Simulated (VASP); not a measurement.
The input files of a VASP run:

**POSCAR**
```
NiAl
1
    0.0000000000     2.9478000000     0.0000000000
    2.9478000000     0.0000000000     0.0000000000
    0.0000000000     0.0000000000     2.9478000000
Al Ni
1 1
Direct
  0.5000000000   0.5000000000   0.5000000000
  0.0000000000   0.0000000000   0.0000000000
```

### INCAR
```
SYSTEM = NiAl
PREC = Accurate
ENCUT = 400
EDIFF = 1E-6
NELM = 100
ALGO = Normal
LREAL = .FALSE.
LASPH = .TRUE.
ISMEAR = 1
SIGMA = 0.1
GGA = PE
LMAXMIX = 4
LWAVE = .FALSE.
LCHARG = .FALSE.
ISIF = 2
```

KPOINTS:
```
Automatic mesh
0
Gamma
9 9 9
0 0 0
```

POTCAR, in this order: Al Ni (PBE.64 set). Program: vasp_std.

The resulting files:

standard output:
```
 -----------------------------------------------------------------------------
|                                                                             |
|     EEEEEEE  RRRRRR   RRRRRR   OOOOOOO  RRRRRR      ###     ###     ###     |
|     E        R     R  R     R  O     O  R     R     ###     ###     ###     |
|     E        R     R  R     R  O     O  R     R     ###     ###     ###     |
|     EEEEE    RRRRRR   RRRRRR   O     O  RRRRRR       #       #       #      |
|     E        R   R    R   R    O     O  R   R                               |
|     E        R    R   R    R   O     O  R    R      ###     ###     ###     |
|     EEEEEEE  R     R  R     R  OOOOOOO  R     R     ###     ###     ###     |
|                                                                             |
|     ERROR: the triple product of the basis vectors is negative exchange     |
|     two basis vectors                                                       |
|                                                                             |
|       ---->  I REFUSE TO CONTINUE WITH THIS SICK JOB ... BYE!!! <----       |
|                                                                             |
 -----------------------------------------------------------------------------
```

Question: From input and log, find the fault in this run and mend it.

Answer: The cause: the lattice vectors form a left-handed set. VASP stops with an error: ERROR: the triple product of the basis vectors is negative exchange two basis vectors ----> I REFUSE TO CONTINUE WITH THIS SICK JOB ... BYE!!! <---- To mend it, correct POSCAR.
File POSCAR:
```
NiAl
1
    2.9478000000     0.0000000000     0.0000000000
    0.0000000000     2.9478000000     0.0000000000
    0.0000000000     0.0000000000     2.9478000000
Al Ni
1 1
Direct
  0.5000000000   0.5000000000   0.5000000000
  0.0000000000   0.0000000000   0.0000000000
```
The mended run (PBE GGA, plane waves, VASP's PBE PAW potentials (set 64)) converges, and its OSZICAR ends with
```
   1 F= -.10497615E+02 E0= -.10497751E+02  d E =0.407149E-03
```

The compound is NiAl in the CsCl type structure. The cell was not relaxed at this level. The run is not spin-polarised, so no magnetic state was tried.
